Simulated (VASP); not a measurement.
# Si (a cell with a defect) in VASP: notebook, part 2 of 2

VASP 6.6.1. The steps go on from the part before.

**4. Single point, PBE**

INCAR

```
SYSTEM = Si
PREC = Accurate
ENCUT = 520
EDIFF = 1E-7
ISMEAR = -1
SIGMA = 0.05
LREAL = Auto
LASPH = .True.
NELM = 80
ALGO = Normal
ISIF = 2
LWAVE = .False.
LCHARG = .False.
GGA = PE
NBANDS = 163
```

KPOINTS

```
regular mesh
0
Gamma
  1 1 1
  0 0 0
```

POSCAR

```
Si
1.0
   10.8600000000      0.0000000000      0.0000000000
    0.0000000000     10.8600000000      0.0000000000
    0.0000000000      0.0000000000     10.8600000000
Si
63
Direct
    0.4947873794     -0.0052126206      0.0052126206
    0.6225028964      0.1225028964      0.1255589260
    0.7491262646      0.2491262646     -0.0002424518
    0.8750000000      0.3750000000      0.1250000000
    0.7499192668     -0.0003210930      0.2496789070
    0.8751566808      0.1247897925      0.3747897925
    0.0000807332     -0.0003210930      0.0003210930
    0.1274971036      0.1225028964      0.1244410740
    0.2503210930      0.2499192668      0.0003210930
    0.3750000000      0.3750000000      0.1250000000
    0.4996789070      0.5000807332      0.0003210930
    0.6225028964      0.6274971036      0.1244410740
    0.7499192668      0.7503210930      0.0003210930
    0.8750000000      0.8750000000      0.1250000000
    0.2552126206     -0.0052126206      0.2447873794
    0.3755589260      0.1225028964      0.3725028964
    0.4996789070      0.2499192668      0.2496789070
    0.6247897925      0.3751566808      0.3747897925
    0.7491262646      0.5008737354      0.2502424518
    0.8748433192      0.6252102075      0.3747897925
    0.4996789070     -0.0003210930      0.4999192668
    0.6247897925      0.1247897925      0.6251566808
    0.7501262209      0.2501262209      0.5001262209
    0.8750000000      0.3750000000      0.6250000000
    0.7491262646      0.0002424518      0.7508737354
    0.8748433192      0.1247897925      0.8752102075
    0.0008737354      0.5008737354     -0.0002424518
    0.1274971036      0.6274971036      0.1255589260
    0.2552126206      0.7552126206      0.0052126206
    0.4947873794      0.7552126206      0.2447873794
    0.0008737354      0.2491262646      0.2502424518
    0.1252102075      0.3748433192      0.3747897925
    0.2503210930      0.5000807332      0.2496789070
    0.3744410740      0.6274971036      0.3725028964
    0.6225028964      0.8755589260      0.3725028964
    0.0008737354      0.0002424518      0.4991262646
    0.1252102075      0.1247897925      0.6248433192
    0.2497575482      0.2491262646      0.4991262646
    0.3750000000      0.3750000000      0.6250000000
    0.5002424518      0.5008737354      0.4991262646
    0.6247897925      0.6252102075      0.6248433192
    0.7491262646      0.7497575482      0.4991262646
    0.8750000000      0.8750000000      0.6250000000
    0.2503210930     -0.0003210930      0.7500807332
    0.3744410740      0.1225028964      0.8774971036
    0.5002424518      0.2491262646      0.7508737354
    0.6247897925      0.3748433192      0.8752102075
    0.7501262209      0.4998737791      0.7498737791
    0.8751566808      0.6252102075      0.8752102075
    0.0000807332      0.7503210930      0.2496789070
    0.1274971036      0.8744410740      0.3725028964
   -0.0001262209      0.4998737791      0.5001262209
    0.1252102075      0.6252102075      0.6251566808
    0.2503210930      0.7503210930      0.4999192668
    0.3750000000      0.8750000000      0.6250000000
   -0.0001262209      0.2501262209      0.7498737791
    0.1252102075      0.3751566808      0.8752102075
    0.2497575482      0.5008737354      0.7508737354
    0.3755589260      0.6274971036      0.8774971036
    0.4996789070      0.7503210930      0.7500807332
    0.6225028964      0.8744410740      0.8774971036
    0.0008737354      0.7497575482      0.7508737354
    0.1274971036      0.8755589260      0.8774971036
```

Launch:

```
$ cat potpaw_PBE.64/Si/POTCAR > POTCAR
$ mpirun -np 1 vasp_gam > vasp.out
```

Wall time 7.9 min (1 thread of Intel Xeon Platinum 8488C (Sapphire Rapids), shared host); peak memory 1 GiB.

Results (log left out):

- Free energy: -332.0674 eV
- Pressure: 1.9 GPa
- Largest force: 0.020 eV/Å
- Band gap on the k mesh: zero (filled and empty bands touch)

Forces in eV/Å, atoms in the order of the input:
```
Si  -0.005 -0.005  0.005
Si   0.014  0.014  0.000
Si  -0.006 -0.006  0.007
Si   0.000  0.000  0.000
Si  -0.001 -0.002 -0.002
Si  -0.008  0.000  0.000
Si   0.001 -0.002  0.002
Si  -0.014  0.014  0.000
Si   0.002 -0.001  0.002
Si   0.000  0.000  0.000
Si  -0.002  0.001  0.002
Si   0.014 -0.014  0.000
Si  -0.001  0.002  0.002
Si   0.000  0.000  0.000
Si   0.005 -0.005 -0.005
Si   0.000  0.014  0.014
Si  -0.002 -0.001 -0.002
Si   0.000 -0.008  0.000
Si  -0.006  0.006 -0.007
Si   0.008  0.000  0.000
Si  -0.002 -0.002 -0.001
Si   0.000  0.000 -0.008
Si   0.003  0.003  0.003
Si   0.000  0.000  0.000
Si  -0.006 -0.007  0.006
Si   0.008  0.000  0.000
Si   0.006  0.006  0.007
Si  -0.014 -0.014  0.000
Si   0.005  0.005  0.005
Si  -0.005  0.005 -0.005
Si   0.006 -0.006 -0.007
Si   0.000  0.008  0.000
Si   0.002  0.001 -0.002
Si   0.000 -0.014  0.014
Si   0.014  0.000  0.014
Si   0.006 -0.007 -0.006
Si   0.000  0.000  0.008
Si   0.007 -0.006 -0.006
Si   0.000  0.000  0.000
Si  -0.007  0.006 -0.006
Si   0.000  0.000  0.008
Si  -0.006  0.007 -0.006
Si   0.000  0.000  0.000
Si   0.002 -0.002  0.001
Si   0.000  0.014 -0.014
Si  -0.007 -0.006  0.006
Si   0.000  0.008  0.000
Si   0.003 -0.003 -0.003
Si  -0.008  0.000  0.000
Si   0.001  0.002 -0.002
Si  -0.014  0.000  0.014
Si  -0.003 -0.003  0.003
Si   0.000  0.000 -0.008
Si   0.002  0.002 -0.001
Si   0.000  0.000  0.000
Si  -0.003  0.003 -0.003
Si   0.000 -0.008  0.000
Si   0.007  0.006  0.006
Si   0.000 -0.014 -0.014
Si  -0.002  0.002  0.001
Si   0.014  0.000 -0.014
Si   0.006  0.007  0.006
Si  -0.014  0.000 -0.014
```

Levels at points of the mesh, in eV from the Fermi level:
| k point | band 121 | band 122 | band 123 | band 124 | band 125 | band 126 | band 127 | band 128 | band 129 | band 130 |
| --- | --- | --- | --- | --- | --- | --- | --- | --- | --- | --- |
| (0.00, 0.00, 0.00) | -1.72 | -1.72 | -0.85 | -0.85 | -0.85 | 0.04 | 0.04 | 0.04 | 0.18 | 0.18 |

Caveat: the k points lie up to 0.58 Å⁻¹ apart.

**5. Single point, PBE**

INCAR

```
SYSTEM = Si
ALGO = Normal
EDIFF = 1E-6
ENCUT = 520
GGA = PE
ISIF = 2
ISMEAR = -1
LASPH = .True.
LCHARG = .False.
LREAL = Auto
LWAVE = .False.
NBANDS = 163
NELM = 100
PREC = Accurate
SIGMA = 0.05
```

KPOINTS

```
k-points
0
Gamma
  1 1 1
  0 0 0
```

POSCAR

```
Si
1.0
   10.8600000000      0.0000000000      0.0000000000
    0.0000000000     10.8600000000      0.0000000000
    0.0000000000      0.0000000000     10.8600000000
Si
63
Direct
    0.5007264273     -0.0025137201      0.0027717311
    0.6248422652      0.1248145488      0.1256627072
    0.7499753223      0.2500144567      0.0005811234
    0.8742390424      0.3758941068      0.1250956722
    0.7476918048     -0.0025371087      0.2497934622
    0.8743232965      0.1240144567      0.3755190608
    0.0003353591     -0.0003220994      0.0005989871
    0.1261252302      0.1240471455      0.1251158379
    0.2504495396      0.2498285451      0.0005526703
    0.3754907919      0.3750850829      0.1256684162
    0.4996752302      0.5024862799      0.0029054328
    0.6196077348      0.6305518416      0.1310071823
    0.7476915285      0.7504325967      0.0028377532
    0.8750424494      0.8746148250      0.1256396869
    0.2526279926     -0.0024666667      0.2509395028
    0.3756223757      0.1247953959      0.3750155617
    0.5001956722      0.2499468692      0.2503202578
    0.6248900552      0.3750217311      0.3750309392
    0.7476970534      0.5024459484      0.2508816759
    0.8751403315      0.6252381215      0.3750181400
    0.4997216390     -0.0026084715      0.4978271639
    0.6254306630      0.1240178637      0.6244367403
    0.7499968692      0.2497969613      0.5000903315
    0.8753151013      0.3748173112      0.6254639042
    0.7499201657     -0.0003254144      0.7502630755
    0.8753534070      0.1250122468      0.8752134438
    0.0000840700      0.5001914365      0.0005780847
    0.1253069061      0.6252493554      0.1256863720
    0.2526183241      0.7493538674      0.0027396869
    0.3803930018      0.8696858195      0.1306155617
    0.0001876611      0.2499838858      0.2502922652
    0.1261367403      0.3758316759      0.3755727440
    0.2526974217      0.5024664825      0.2498685083
    0.3809013812      0.6306028545      0.3695978821
    0.6197767956      0.8693587477      0.3698492634
    0.0000864641     -0.0003302026      0.5000515654
    0.1250567219      0.1250283610      0.6254154696
    0.2504811234      0.2500022099      0.5000654696
    0.3749482505      0.3758902394      0.6243836096
    0.5007142726      0.5024750460      0.4977712707
    0.6248778085      0.6252179558      0.6252281768
    0.7477721915      0.7493680479      0.4978860958
    0.8742634438      0.8751990792      0.6244113260
    0.2504295580     -0.0003106814      0.7503990792
    0.3749702578      0.1240395948      0.8761766114
    0.5001886740      0.2499945672      0.7503110497
    0.6254364641      0.3758523020      0.8763077348
    0.7499551565      0.5001763352      0.7504713628
    0.8743208103      0.6247197053      0.8762267956
    0.0001855433      0.7499519337      0.2503088398
    0.1253317680      0.8745473297      0.3750359116
    0.0003413444      0.5001608656      0.5001006446
    0.1261422652      0.6247186924      0.6243964088
    0.2527791897      0.7503837017      0.4977810313
    0.3755300184      0.8745749540      0.6251898711
    0.0001878453      0.2499145488      0.7503099448
    0.1250469613      0.3747855433      0.8752215470
    0.2504075506      0.5001788214      0.7502337937
    0.3755605893      0.6252250460      0.8754432781
    0.5002068140      0.7499077348      0.7503301105
    0.6248550645      0.8745478821      0.8754784530
    0.0002195212      0.7499931860      0.7502956722
    0.1261329650      0.8751734807      0.8762393186
```

Potentials or basis: VASP PAW PBE potentials, release 64 (Si).

Launch:

```
$ cat potpaw_PBE.64/Si/POTCAR > POTCAR
$ mpirun -np 1 vasp_gam > vasp.out
```

OUTCAR:

```text
SYSTEM = Si
   EDIFF = 1E-6
   ENCUT = 520
   GGA = PE
   ISIF = 2
   ISMEAR = -1
   LASPH = .True.
   LREAL = Auto
   NELM = 100
   PREC = Accurate

 ion  position               nearest neighbor table
   1  0.501  0.997  0.003-   2 2.35  61 2.35  30 2.36  45 2.38
   2  0.625  0.125  0.126-   5 2.35   1 2.35  17 2.35   3 2.35
   3  0.750  0.250  0.001-  47 2.35   4 2.35   2 2.35  26 2.36
   4  0.874  0.376  0.125-   3 2.35  27 2.35  31 2.36  19 2.38
   5  0.748  0.997  0.250-   2 2.35  14 2.35  35 2.36   6 2.38
   6  0.874  0.124  0.376-  36 2.35  23 2.35  31 2.36   5 2.38
   7  0.000  1.000  0.001-  63 2.35   8 2.35  14 2.35  26 2.36
   8  0.126  0.124  0.125-   9 2.35   7 2.35  31 2.36  15 2.38
   9  0.250  0.250  0.001-   8 2.35  45 2.35  10 2.35  57 2.36
  10  0.375  0.375  0.126-  11 2.35  33 2.35  17 2.35   9 2.35
  11  0.500  0.502  0.003-  59 2.35  10 2.35  12 2.36  47 2.38
  12  0.620  0.631  0.131-  19 2.36  11 2.36  13 2.36
  13  0.748  0.750  0.003-  61 2.35  14 2.35  12 2.36  49 2.38
  14  0.875  0.875  0.126-  13 2.35   5 2.35  50 2.35   7 2.35
  15  0.253  0.998  0.251-  16 2.35  51 2.35  30 2.36   8 2.38
  16  0.376  0.125  0.375-  21 2.35  15 2.35  17 2.35  38 2.35
  17  0.500  0.250  0.250-  16 2.35   2 2.35  18 2.35  10 2.35
[... 44 lines left out ...]
  62  0.000  0.750  0.750-  63 2.36  43 2.36  53 2.36  49 2.36
  63  0.126  0.875  0.876-  44 2.35   7 2.35  62 2.36  29 2.38

  LATTYP: Found a simple cubic cell.
 ALAT       =    10.8600000000

  Lattice vectors:

 A1 = (  10.8600000000,   0.0000000000,   0.0000000000)
 A2 = (   0.0000000000,  10.8600000000,   0.0000000000)
 A3 = (   0.0000000000,   0.0000000000,  10.8600000000)

Analysis of symmetry for initial positions (statically):
=====================================================================
 Subroutine PRICEL returns:
 Original cell was already a primitive cell.

 Routine SETGRP: Setting up the symmetry group for a
 simple cubic supercell.

 Subroutine GETGRP returns: Found  1 space group operations
 (whereof  1 operations were pure point group operations)
 out of a pool of 48 trial point group operations.

The static configuration has the point symmetry C_1 .

Analysis of symmetry for dynamics (positions and initial velocities):
=====================================================================
 Subroutine PRICEL returns:
 Original cell was already a primitive cell.

 Routine SETGRP: Setting up the symmetry group for a
 simple cubic supercell.

 Subroutine GETGRP returns: Found  1 space group operations
 (whereof  1 operations were pure point group operations)
 out of a pool of 48 trial point group operations.

The dynamic configuration has the point symmetry C_1 .

 Subroutine INISYM returns: Found  1 space group operations
 (whereof  1 operations are pure point group operations),
 and found     1 'primitive' translations

----------------------------------------------------------------------------------------

                                     Primitive cell

  volume of cell :    1280.8241

  direct lattice vectors                    reciprocal lattice vectors
    10.860000000  0.000000000  0.000000000     0.092081031  0.000000000  0.000000000
     0.000000000 10.860000000  0.000000000     0.000000000  0.092081031  0.000000000
     0.000000000  0.000000000 10.860000000     0.000000000  0.000000000  0.092081031
[... 158 lines left out ...]

 Found      1 irreducible k-points:

 Following reciprocal coordinates:
            Coordinates               Weight
  0.000000  0.000000  0.000000      1.000000
   k-points           NKPTS =      1   k-points in BZ     NKDIM =      1   number of bands    NBANDS=    163
   number of dos      NEDOS =    301   number of ions     NIONS =     63
   total plane-waves  NPLWV = 592704
   dimension x,y,z NGX =    84 NGY =   84 NGZ =   84
   dimension x,y,z NGXF=   168 NGYF=  168 NGZF=  168
   ions per type =              63
   NGX,Y,Z   is equivalent  to a cutoff of  12.86, 12.86, 12.86 a.u.
   NGXF,Y,Z  is equivalent  to a cutoff of  25.72, 25.72, 25.72 a.u.
 SYSTEM =  Si
   PREC   = accura    normal or accurate (medium, high low for compatibility)
   ISTART =      0    job   : 0-new  1-cont  2-samecut
   ICHARG =      2    charge: 1-file 2-atom 10-const
   ISPIN  =      1    spin polarized calculation?
   LNONCOLLINEAR =      F non collinear calculations
   LSORBIT =      F    spin-orbit coupling
   LASPH  =      T    aspherical Exc in radial PAW
   ENCUT  =  520.0 eV  38.22 Ry    6.18 a.u.  20.19 20.19 20.19*2*pi/ulx,y,z
   NELM   =    100;   NELMIN=  2; NELMDL= -5     # of ELM steps
   EDIFF  = 0.1E-05   stopping-criterion for ELM
   LREAL  =      T    real-space projection
   EDIFFG = 0.1E-04   stopping-criterion for IOM
   NSW    =      0    number of steps for IOM
   IBRION =     -1    ionic relax: 0-MD 1-quasi-New 2-CG
   NFREE  =      0    steps in history (QN), initial steepest desc. (CG)
   ISIF   =      2    stress and relaxation
   ISYM   =      2    0-nonsym 1-usesym 2-fastsym
   POTIM  = 0.5000    time-step for ionic-motion
   TEBEG  =    0.0;   TEEND  =   0.0 temperature during run
   PSTRESS=    0.0 pullay stress
   NELECT =     252.0000    total number of electrons
   NUPDOWN=      -1.0000    fix difference up-down
   EMIN   =  10.00;   EMAX   =-10.00  energy-range for DOS
   EFERMI =   0.00;   METHOD = LEGACY
   ISMEAR =    -1;   SIGMA  =   0.05  broadening in eV -4-tet -1-fermi 0-gaus
   EFERMI_NEDOS =   21; number of points for ismear=-14 and -15
   IALGO  =     38    algorithm
   IMIX   =      4    mixing-type and parameters
     AMIX     =   0.40;   BMIX     =  1.00
     AMIX_MAG =   1.60;   BMIX_MAG =  1.00
  volume/ion in A,a.u.               =      20.33       137.20
  Fermi-wavevector in a.u.,A,eV,Ry     =   0.952164  1.799329 12.335269  0.906617
  Thomas-Fermi vector in A             =   2.080702
   LORBIT       =      0    0 simple, 1 ext, 2 COOP (PROOUT), +10 PAW based schemes
   GGA     = PE    functional components
   LHFCALC =     F    Hartree Fock is set to
   AEXX    =    0.0000 exact exchange contribution
   IVDW    =     0    specifies the selected vdW correction
   LEPSILON=     F    determine dielectric tensor
   LRPA    =     F    only Hartree local field effects (RPA)
 non-spin polarized calculation
  energy-cutoff  :      520.00
  volume of cell :     1280.82
 maximum number of plane-waves:     17229
 NGX is ok and might be reduce to    84
   NGX = 41   NGY = 41   NGZ = 41

 number of electron     251.9999979 magnetization

 Free energy of the ion-electron system (eV)
  ---------------------------------------------------
  ext. energy  EPLUGINS =         0.00000000
  ---------------------------------------------------
  free energy    TOTEN  =      -332.06649216 eV

  energy without entropy =     -331.84045070  energy(sigma->0) =     -331.95347143

 E-fermi :   6.2641     XC(G=0):  -9.3381

 val. band max:        5.4157739301   @ k =   0.0000   0.0000   0.0000
 cond. band min:       6.3044092138   @ k =   0.0000   0.0000   0.0000
 fundamental gap:      0.8886352837
 Fermi energy:         6.2640541336

 k-point     1 :       0.0000    0.0000    0.0000
  band No.  band energies     occupation
      1      -6.2083      2.00000
      2      -5.1579      2.00000
      3      -5.1576      2.00000
      4      -5.1480      2.00000
      5      -5.1477      2.00000
      6      -5.1475      2.00000
[... 130 lines left out ...]
    137       6.9141      0.00000
    138       6.9618      0.00000
 [bands above 138 left out]

------------------------ aborting loop because EDIFF is reached ----------------------------------------

  FORCE on cell =-STRESS in cart. coord.  units (eV):
  Direction    XX          YY          ZZ          XY          YZ          ZX
  --------------------------------------------------------------------------------------
  -------------------------------------------------------------------------------------
  Total       15.0307468     15.0074572     14.9928799     -0.0377888     -0.0255759      0.0638023
  in kB       18.8018969     18.7727640     18.7545293     -0.0472698     -0.0319927      0.0798100
  external PRESSURE =      18.7763967 kB  Pullay stress =       0.0000000 kB

 VOLUME and BASIS-vectors are now :
 -----------------------------------------------------------------------------
  energy-cutoff  :      520.00
  volume of cell :     1280.82
      direct lattice vectors                 reciprocal lattice vectors
    10.860000000  0.000000000  0.000000000     0.092081031  0.000000000  0.000000000
     0.000000000 10.860000000  0.000000000     0.000000000  0.092081031  0.000000000
     0.000000000  0.000000000 10.860000000     0.000000000  0.000000000  0.092081031

 POSITION                                       TOTAL-FORCE (eV/Angst)
 -----------------------------------------------------------------------------------
      5.43789     10.83270      0.03010        -0.001927      0.000928     -0.002501
      6.78579      1.35549      1.36470         0.001813      0.002452     -0.003188
      8.14473      2.71516      0.00631         0.000632     -0.000028      0.000758
      9.49424      4.08221      1.35854        -0.000904      0.001168      0.001488
      8.11993     10.83245      2.71276         0.000338     -0.000918     -0.000094
      9.49515      1.34680      4.07814        -0.004149      0.000392     -0.000877
[... 55 lines left out ...]
      0.00238      8.14493      8.14821         0.000988     -0.001244      0.004111
      1.36980      9.50438      9.51596        -0.002417     -0.001649     -0.001711
 -----------------------------------------------------------------------------------
    total drift:                                0.032292     -0.007236      0.060701

  FREE ENERGIE OF THE ION-ELECTRON SYSTEM (eV)
  ---------------------------------------------------
  free  energy   TOTEN  =      -332.0664921554 eV

  energy  without entropy=     -331.8404506962  energy(sigma->0) =     -331.95347143
```

Run time: 7.2 min. Hardware: 1 thread of Intel Xeon Platinum 8488C (Sapphire Rapids), shared host; peak memory 0.99 GiB.

Results:

- Free energy: -332.0665 eV
- Pressure: 1.9 GPa
- Largest force: 0.009 eV/Å
- Band gap on the k mesh: zero (filled and empty bands touch)

Forces on the atoms (eV/Å):
```
Si  -0.002  0.001 -0.003
Si   0.002  0.002 -0.003
Si   0.001  0.000  0.001
Si  -0.001  0.001  0.001
Si   0.000 -0.001  0.000
Si  -0.004  0.000 -0.001
Si   0.002  0.001  0.000
Si  -0.001  0.000  0.001
Si   0.001 -0.003  0.001
Si  -0.001 -0.002 -0.001
Si   0.001 -0.003 -0.001
Si   0.006 -0.003 -0.003
Si   0.000 -0.002  0.002
Si   0.002  0.002 -0.002
Si  -0.003 -0.001 -0.001
Si  -0.006  0.002  0.000
Si   0.002  0.002  0.003
Si   0.001  0.000 -0.002
Si  -0.001  0.000  0.002
Si  -0.003 -0.002 -0.002
Si  -0.001  0.000  0.003
Si  -0.001  0.000 -0.004
Si  -0.001 -0.009  0.004
Si  -0.004  0.004 -0.006
Si   0.000 -0.002  0.000
Si  -0.007  0.000  0.000
Si  -0.001  0.000  0.000
Si  -0.002 -0.001 -0.004
Si   0.001  0.000  0.001
Si  -0.001 -0.001 -0.003
Si   0.002  0.000  0.005
Si   0.000  0.001 -0.001
Si   0.001  0.000 -0.005
Si  -0.001 -0.005  0.006
Si   0.002  0.003  0.001
Si   0.001 -0.004  0.002
Si   0.003  0.000 -0.007
Si   0.002  0.001  0.003
Si   0.001  0.003 -0.003
Si   0.000 -0.002  0.001
Si   0.001  0.000 -0.004
Si   0.000 -0.002  0.000
Si  -0.001  0.000  0.000
Si   0.002  0.000  0.003
Si   0.002  0.000  0.002
Si   0.003  0.000  0.004
Si  -0.003  0.002  0.000
Si   0.001  0.000  0.005
Si  -0.002  0.003  0.001
Si   0.002  0.000  0.005
Si  -0.003  0.004 -0.002
Si   0.005  0.000  0.003
Si   0.001  0.001 -0.001
Si   0.000  0.004  0.000
Si  -0.002  0.002  0.000
Si   0.003 -0.001  0.004
Si   0.002  0.005 -0.002
Si   0.003 -0.001  0.000
Si  -0.004  0.000 -0.003
Si   0.001  0.000  0.002
Si   0.001  0.004 -0.005
Si   0.001 -0.001  0.004
Si  -0.002 -0.002 -0.002
```

Caveat: the k points lie up to 0.58 Å⁻¹ apart.
